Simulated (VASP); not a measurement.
**LaTe: single point with PBEsol**

Crystal: LaTe.

```xyz
2
Lattice="0.0000 3.2378 3.2378 3.2378 0.0000 3.2378 3.2378 3.2378 0.0000" Properties=species:S:1:pos:R:3 pbc="T T T"
La    3.2378    3.2378    3.2378
Te    0.0000    0.0000    0.0000
```

The cell comes from a database or a generator and needn't be the stable form of this composition.

```json
{
 "Program": "VASP 6.6.1",
 "Task": "single point",
 "Functional": "PBEsol",
 "Potentials or basis": "VASP PAW PBE potentials, release 64 (La, Te)",
 "Cutoff": "520 eV",
 "k mesh": "8 × 8 × 8",
 "Occupations": "gaussian, width 0.05 eV",
 "Spin": "no spin polarisation"
}
```

| Item | Value |
| --- | --- |
| Pressure | -2.3 GPa |
| Band gap on the k mesh | none (metal or under the smearing width) |

Levels at points of the mesh, in eV from the Fermi level:
```
           k point  band 5  band 6  band 7  band 8  band 9  band 10  band 11  band 12  band 13  band 14
(0.00, 0.00, 0.00)  -12.26   -2.28   -2.28   -2.28   -0.01    -0.01    -0.01     0.64     0.64     1.09
(0.50, 0.00, 0.00)  -11.21   -5.19   -3.84   -3.84    0.82     1.19     1.19     1.41     1.41     1.50
(0.50, 0.50, 0.00)  -11.92   -3.65   -2.70   -2.70   -1.58     1.29     1.30     1.37     1.37     1.50
```

Run time: 48 s on 1 thread of AMD EPYC 7R43 64-Core Processor (Zen 3) (shared host), peak memory 0.19 GiB.

Caveat: the PAW data sets were made with another functional, which shifts forces and pressure a little. Spin-orbit coupling is left out, which matters for the levels of La, Te.
